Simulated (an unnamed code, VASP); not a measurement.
# InGaP2: VASP beside the unnamed code, part 2 of 2

Wanted: the spread between two codes on one cell, functional and k mesh. The cell is generated by rule, not measured, and may not be a known phase. The cell is taken from a series of runs on this material, whose earlier steps may have relaxed, scaled, displaced or heated it; both programs get it as it stands.

VASP 6.6.1 and the unnamed code.

So far: Set-up; the unnamed code: G0W0 gap, LDA.

## Step 3: VASP: G0W0 gap, LDA

Level of this step: G0W0 on LDA; plane waves and PAW (Ga_d_GW, In_d_GW, P_GW); invented cell (VASP).

The same cell, functional (in two slightly different forms) and mesh now go to VASP, with its own data sets.

Lines of VASP's logs that name or quote its potential files are left out.

The run reads the wave functions of an earlier VASP run, which isn't shown here.

File INCAR:

```
SYSTEM = InGaP2
PREC = Accurate
ENCUT = 430
ISMEAR = 0
SIGMA = 0.01
LREAL = .FALSE.
GGA = CA
NBANDS = 1061
ALGO = EVGW0
NELMGW = 1
ENCUTGW = 115
NOMEGA = 64
PRECFOCK = Fast
NBANDSGW = 80
LWAVE = .FALSE.
LCHARG = .FALSE.
```

File POSCAR:

```
InGaP2
1.0
   -0.0047183935      5.6039885875     -5.6162220775
    5.6162220775      5.6039885875      0.0047183935
    5.6115036840      0.0000000000     -5.6115036840
Ga In P
4 4 8
Direct
    0.0002668062      0.9992975432      0.0002178253
    0.5000558480      0.0000558480      0.9999441520
    0.5000558480      0.0000558480      0.4999441520
    0.4992975432      0.5002668062      0.5002178253
    0.0009035670      0.5009035670      0.9990964330
    0.4994471385      0.5006572470      0.9999478073
    0.0009035670      0.5009035670      0.4990964330
    0.0006572470      0.9994471385      0.4999478073
    0.8810838277      0.3576572874      0.8806294424
    0.8643543157      0.8856951228      0.8855263617
    0.3701530773      0.8894193656      0.8702137786
    0.3856951228      0.3643543157      0.8644241998
    0.8643543157      0.8856951228      0.3644241998
    0.8576572874      0.3810838277      0.3806294424
    0.3856951228      0.3643543157      0.3855263617
    0.3894193656      0.8701530773      0.3702137786
```

File KPOINTS:

```
Automatic mesh
0
Gamma
2 2 2
0 0 0
```

Potentials, in the order of the species: Ga_d_GW, In_d_GW and P_GW (LDA family, release 64).

Run with:

```
$ export OMP_NUM_THREADS=4
$ mpirun -np 1 vasp_std
```

Numbers of over 12 decimals in the logs are rounded to 6 here.

What it wrote:

```text
[banner, memory and clock lines left out]
running    1 mpi-ranks, on    1 nodes
 distrk:  each k-point on    1 cores,    1 groups
 distr:  one band on    1 cores,    1 groups
 Offloading initialized ...    1 GPUs detected
 POSCAR found type information on POSCAR GaInP
 POSCAR found :  3 types and      16 ions
|                                                                             |
|           W    W    AA    RRRRR   N    N  II  N    N   GGGG   !!!           |
|           W    W   A  A   R    R  NN   N  II  NN   N  G    G  !!!           |
|           W    W  A    A  R    R  N N  N  II  N N  N  G       !!!           |
|           W WW W  AAAAAA  RRRRR   N  N N  II  N  N N  G  GGG   !            |
|           WW  WW  A    A  R   R   N   NN  II  N   NN  G    G                |
|           W    W  A    A  R    R  N    N  II  N    N   GGGG   !!!           |
|                                                                             |
|     The default for ENCUTGWSOFT is different in this version of VASP.       |
|     please manually set ENCUTGWSOFT =115 in the INCAR file.                 |
|                                                                             |

 LDA part: xc-table for (Slater(with rela. corr.)+CA(PZ))
 , standard interpolation
 found WAVECAR, reading the header
 POSCAR, INCAR and KPOINTS ok, starting setup
 FFT: planning ... GRIDC
 FFT: planning ... GRID_SOFT
 FFT: planning ... GRID
 reading WAVECAR
 the WAVECAR file was read successfully
 initial charge from wavefunction

 The Fermi energy was updated, please check that it is located mid-gap
 values below the HOMO (VB) or above the LUMO (CB) will cause erroneous energies
 E-fermi :   4.6860

 calculate exact exchange contribution
 the WAVEDER file was read successfully
energies w=
    0.000    0.000    0.330    0.000    0.659    0.000    0.986    0.000
    1.311    0.000    1.633    0.000    1.952    0.000    2.268    0.000
    2.579    0.000    2.886    0.000    3.189    0.000    3.487    0.000
    3.782    0.000    4.072    0.000    4.359    0.000    4.642    0.000
    4.923    0.000    5.201    0.000    5.477    0.000    5.752    0.000
    6.025    0.000    6.298    0.000    6.572    0.000    6.846    0.000
    7.123    0.000    7.401    0.000    7.683    0.000    7.968    0.000
    8.259    0.000    8.555    0.000    8.859    0.000    9.170    0.000
    9.491    0.000    9.823    0.000   10.167    0.000   10.525    0.000
   10.900    0.000   11.293    0.000   11.707    0.000   12.145    0.000
   12.611    0.000   13.108    0.000   13.642    0.000   14.219    0.000
   14.845    0.000   15.528    0.000   16.278    0.000   17.108    0.000
   18.034    0.000   19.073    0.000   20.252    0.000   21.601    0.000
   23.163    0.000   24.995    0.000   27.172    0.000   29.805    0.000
   33.055    0.000   37.163    0.000   42.519    0.000   49.784    0.000
   60.187    0.000   76.284    0.000  104.445    0.000  166.159    0.000
 responsefunction array rank=     982
 LDA part: xc-table for (Slater(with rela. corr.)+CA(PZ))
 , standard interpolation

 allocating  64 responsefunctions rank=   982
 shmem allocating  64 responsefunctions rank=   982
 response function shared by NCSHMEM nodes    1
 Doing            64  frequencies on each core in blocks of            64
NQ=   1    0.0000    0.0000    0.0000,
|.........|.........|.........|.........|.........|.........|.........|.........
 performed       1988000 updates of chi_q(r,r)
 total number of BLAS operations      14811.16 Gflops
NQ=   2    0.5000    0.0000    0.0000,
|.........|.........|.........|.........|.........|.........|.........|.........
 performed       4145000 updates of chi_q(r,r)
 total number of BLAS operations      31323.04 Gflops
NQ=   3    0.5000    0.5000    0.0000,
|.........|.........|.........|.........|.........|.........|.........|.........
 performed       6133000 updates of chi_q(r,r)
 total number of BLAS operations      46660.64 Gflops
NQ=   4    0.0000    0.0000    0.5000,
|.........|.........|.........|.........|.........|.........|.........|.........
 performed       8630000 updates of chi_q(r,r)
 total number of BLAS operations      65770.48 Gflops
NQ=   5    0.5000    0.0000    0.5000,
|.........|.........|.........|.........|.........|.........|.........|.........
 performed      10957000 updates of chi_q(r,r)
 total number of BLAS operations      83727.34 Gflops
 resolving degeneracies of screened two electron integrals

 calculate QP shifts <psi_nk| G(iteration)W_0 |psi_nk>: iteration 1
 entering main loop
```

From OUTCAR (step 3):

```text
ion  position               nearest neighbor table
   1  0.000  0.999  0.000-   9 2.32  13 2.36  10 2.36  11 2.40
   2  0.500  0.000  1.000-  10 2.36  12 2.36  11 2.40  16 2.40
   3  0.500  0.000  0.500-  13 2.36  15 2.36  16 2.40  11 2.40
   4  0.499  0.500  0.500-  14 2.32  12 2.36  15 2.36  16 2.40
   5  0.001  0.501  0.999-  14 2.47   9 2.47  12 2.50  10 2.50
   6  0.499  0.501  1.000-   9 2.48  15 2.50  12 2.50  11 2.52
   7  0.001  0.501  0.499-   9 2.47  14 2.47  13 2.50  15 2.50
   8  0.001  0.999  0.500-  14 2.48  10 2.50  13 2.50  16 2.52
   9  0.881  0.358  0.881-   1 2.32   7 2.47   5 2.47   6 2.48
  10  0.864  0.886  0.886-   1 2.36   2 2.36   5 2.50   8 2.50
  11  0.370  0.889  0.870-   2 2.40   3 2.40   1 2.40   6 2.52
  12  0.386  0.364  0.864-   4 2.36   2 2.36   5 2.50   6 2.50
  13  0.864  0.886  0.364-   1 2.36   3 2.36   7 2.50   8 2.50
  14  0.858  0.381  0.381-   4 2.32   5 2.47   7 2.47   8 2.48
  15  0.386  0.364  0.386-   4 2.36   3 2.36   7 2.50   6 2.50
  16  0.389  0.870  0.370-   3 2.40   2 2.40   4 2.40   8 2.52

  LATTYP: Found a body centered orthorhombic cell.
 ALAT       =     7.9358646152
 B/A-ratio  =     1.0016816860
 C/A-ratio  =     1.4123196045

 Subroutine GETGRP returns: Found  4 space group operations
 (whereof  2 operations were pure point group operations)

The static configuration has the point symmetry C_1h.
 The point group associated with its full space group is C_2v.

 Found      5 irreducible k-points:

   k-points           NKPTS =      5   k-points in BZ     NKDIM =      8   number of bands    NBANDS=   1061

   dimension x,y,z NGX =    54 NGY =   54 NGZ =   54
   dimension x,y,z NGXF=   108 NGYF=  108 NGZF=  108

   ENCUT  =  430.0 eV  31.60 Ry    5.62 a.u.  13.41 13.41 13.42*2*pi/ulx,y,z

   NELECT =     144.0000    total number of electrons

  energy-cutoff  :      430.00
  volume of cell :      353.52
      direct lattice vectors                 reciprocal lattice vectors
    -0.004718394  5.603988587 -5.616222077    -0.088953086  0.089222166 -0.088953086
     5.616222077  5.603988587  0.004718394     0.088953086  0.089222166  0.088953086
     5.611503684  0.000000000 -5.611503684     0.089102677 -0.089222166 -0.089102677

 k-points in reciprocal lattice and weights: Automatic mesh
   0.00000000  0.00000000  0.00000000       0.125
   0.50000000  0.00000000  0.00000000       0.250
   0.50000000  0.50000000  0.00000000       0.125
   0.00000000  0.00000000  0.50000000       0.250
   0.50000000  0.00000000  0.50000000       0.250

 E-fermi :   4.6860

 QP shifts <psi_nk| G(iteration)W_0 |psi_nk>: iteration 1
 for sc-GW calculations column KS-energies equals QP-energies in previous step
 and V_xc(KS)=  KS-energies - (<T + V_ion + V_H > + <T+V_H+V_ion>^1  + <V_x>^1)
 k-point   1 :       0.0000    0.0000    0.0000
  band No.  KS-energies  QP-energies   sigma(KS)   V_xc(KS)     V^pw_x(r,r')   Z            occupation Imag(sigma)
    ...
     69       3.4034       3.0560     -12.6065     -12.1427     -14.1320       0.7489       2.0000       0.0651
     70       4.2018       3.9054     -12.8933     -12.5007     -14.1134       0.7549       2.0000       0.0565
     71       4.2754       3.9745     -12.9322     -12.5334     -14.1710       0.7544       2.0000       0.0578
     72       4.2956       3.9934     -13.0092     -12.6083     -14.2655       0.7541       2.0000       0.0587
     73       5.0764       5.5926     -10.7884     -11.4641      -6.8540       0.7638       0.0000      -0.0416
     74       5.3692       5.7885     -10.2830     -10.8298      -6.4180       0.7669       0.0000      -0.0442
     75       5.5837       6.0096     -10.2664     -10.8215      -6.2952       0.7671       0.0000      -0.0435
     76       5.6304       5.8881      -9.5045      -9.8373      -5.5774       0.7740       0.0000      -0.0458
    ...

 k-point   2 :       0.5000    0.0000    0.0000
  band No.  KS-energies  QP-energies   sigma(KS)   V_xc(KS)     V^pw_x(r,r')   Z            occupation Imag(sigma)
    ...
     69       3.4729       3.1358     -12.7015     -12.2532     -14.1315       0.7520       2.0000       0.0592
     70       3.4773       3.1396     -12.7124     -12.2635     -14.1468       0.7523       2.0000       0.0592
     71       3.7889       3.4676     -12.7248     -12.2981     -14.1013       0.7529       2.0000       0.0618
     72       3.7978       3.4765     -12.7276     -12.3009     -14.1046       0.7530       2.0000       0.0618
     73       5.6516       6.1099     -10.3782     -10.9791      -6.3839       0.7628       0.0000      -0.0478
     74       6.1903       6.5837     -10.1812     -10.6941      -6.0793       0.7669       0.0000      -0.0443
     75       6.3240       6.6408      -9.6451     -10.0580      -5.6023       0.7674       0.0000      -0.0539
     76       6.3544       6.6765      -9.7109     -10.1308      -5.6554       0.7671       0.0000      -0.0530
    ...

 k-point   3 :       0.5000    0.5000    0.0000
  band No.  KS-energies  QP-energies   sigma(KS)   V_xc(KS)     V^pw_x(r,r')   Z            occupation Imag(sigma)
    ...
     69       2.9748       2.6205     -12.5019     -12.0264     -14.1059       0.7449       2.0000       0.0661
     70       3.0803       2.7292     -12.5307     -12.0606     -14.0840       0.7469       2.0000       0.0647
     71       3.0874       2.7364     -12.5348     -12.0644     -14.0899       0.7464       2.0000       0.0647
     72       3.3545       3.0122     -12.5301     -12.0738     -14.0130       0.7499       2.0000       0.0650
     73       6.2210       6.5676      -9.7185     -10.1701      -5.6762       0.7674       0.0000      -0.0504
     74       6.3693       6.6857      -9.6070     -10.0176      -5.5589       0.7708       0.0000      -0.0455
     75       7.1166       7.4907     -10.0339     -10.5272      -5.7545       0.7583       0.0000      -0.0572
     76       7.1499       7.5647     -10.1398     -10.6872      -5.8516       0.7579       0.0000      -0.0530
    ...

 k-point   4 :       0.0000    0.0000    0.5000
  band No.  KS-energies  QP-energies   sigma(KS)   V_xc(KS)     V^pw_x(r,r')   Z            occupation Imag(sigma)
    ...
     69       3.5849       3.2548     -12.7251     -12.2865     -14.1323       0.7525       2.0000       0.0599
     70       3.5849       3.2548     -12.7251     -12.2865     -14.1323       0.7525       2.0000       0.0599
     71       3.6937       3.3652     -12.7125     -12.2761     -14.1132       0.7526       2.0000       0.0614
     72       3.6937       3.3652     -12.7125     -12.2761     -14.1132       0.7526       2.0000       0.0614
     73       5.8996       6.3328     -10.3143     -10.8811      -6.2600       0.7643       0.0000      -0.0462
     74       5.8996       6.3328     -10.3143     -10.8811      -6.2600       0.7643       0.0000      -0.0462
     75       6.4539       6.7547      -9.7074     -10.0988      -5.6431       0.7686       0.0000      -0.0479
     76       6.4539       6.7547      -9.7074     -10.0988      -5.6431       0.7686       0.0000      -0.0479
    ...

[... 1 further part left out ...]
```

## Step 4: Differences

Known differences besides the potentials themselves: the two LDA forms differ slightly; fixed occupations in the unnamed code, narrow Gaussian smearing in VASP; the cutoff is 420 eV in the unnamed code and 430 eV in VASP; VASP's log shows a relativistic correction to its local exchange, the unnamed code's none; the unnamed code integrates over frequency by contour deformation, VASP on a grid of NOMEGA points; the unnamed code's G0W0 levels solve the quasiparticle equation, VASP's are linearised. Total energies have different zeros and are not compared.

Both answers:

```
                   quantity  unnamed  VASP  difference
  G0W0 gap on the mesh (eV)    1.53  1.60       -0.07
Kohn-Sham gap under it (eV)    0.76  0.78       -0.02
```

## Step 5: Outcome

| Item | Value |
| --- | --- |
| difference in G0W0 gap on the mesh (G0W0 gap, LDA) | -0.069 eV |

The difference in G0W0 gap on the mesh is -0.069 eV (G0W0 gap, LDA). How closely two codes agree says nothing of how well the functional describes the real material.

[Lines on the potential files, build, host, timing and source positions are cut from VASP's logs without a mark.]

[Logs are printed without paths, hosts, clocks, repeated set-up lines and the standing remarks that a program may print on its own settings, such as how far it seeks lower states.]

[Hosts, paths, dates, database ids (printed as entryN), source tags and the programs' standing remarks are cut or masked in the printed files.]

[VASP runs that did not converge can be left out without a line of their own.]
